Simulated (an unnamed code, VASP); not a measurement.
Two plane-wave programs on CsB5

```
Cs B
1.0
     0.00000    3.64461    3.64461
     3.64461    0.00000    3.64461
     3.64461    3.64461    0.00000
Cs B
1 5
Direct
  0.00000 0.00000 0.00000
  0.75000 0.75000 0.75000
  0.41611 0.41611 0.75168
  0.41611 0.75168 0.41611
  0.75168 0.41611 0.41611
  0.41611 0.41611 0.41611
```

Change from the starting cell: species swapped into the HoCu5 type (F-43m, No. 216).

Alike in both runs: functional PBE; k mesh 10 × 10 × 10; occupations gaussian, width 0.1 eV; no spin polarisation.

The unnamed code relaxed the structure, and its values are those at the end. VASP's run is a single point on that final structure, the one shown.

|  | VASP | unnamed code |
| --- | --- | --- |
| version | VASP 6.6.1 | unnamed code |
| potentials or method | VASP PAW PBE potentials, release 64 (Cs_sv, B) | scalar-relativistic, plane waves, PAW |
| plane-wave cutoff (eV) | 520 | 420 |
| valence electrons in the cell | 24 | 24 |

The unnamed code gave:

| Property | Result |
| --- | --- |
| gap on the k mesh at the Fermi level (eV) | none |
| pressure (GPa) | 0.0 |
| rms of the force components (eV/Å) | 0.000 |

What did VASP give for the same quantities?

gap on the k mesh at the Fermi level (eV): none; pressure (GPa): 0.2; rms of the force components (eV/Å): 0.005.

A gap of «none» marks a metal or a gap that the smearing closes. The functional is the same, so the differences come from potentials, cutoffs and numerics.

The runs have no spin-orbit coupling, so splittings on Cs are missing.

How long it took:

|  | unnamed code | VASP |
| --- | --- | --- |
| wall time | 12 s | not given |
| run on | 1 thread | 1 core |
| processor | AMD EPYC 9R45 (Zen 5) | Intel Xeon Platinum 8375C (Ice Lake) |
| launch command | `dft run input.yaml --threads 1 --pin off --max-ram 2048MiB --backend cpu --events-out ev --progress --plain --runs-dir out` | `mpirun -np 1 vasp_std > vasp.out` |

Each run was timed once on a shared host, so it is rough. The unnamed code's time covers its whole relaxation, of 4 steps. The unnamed code was a development build.
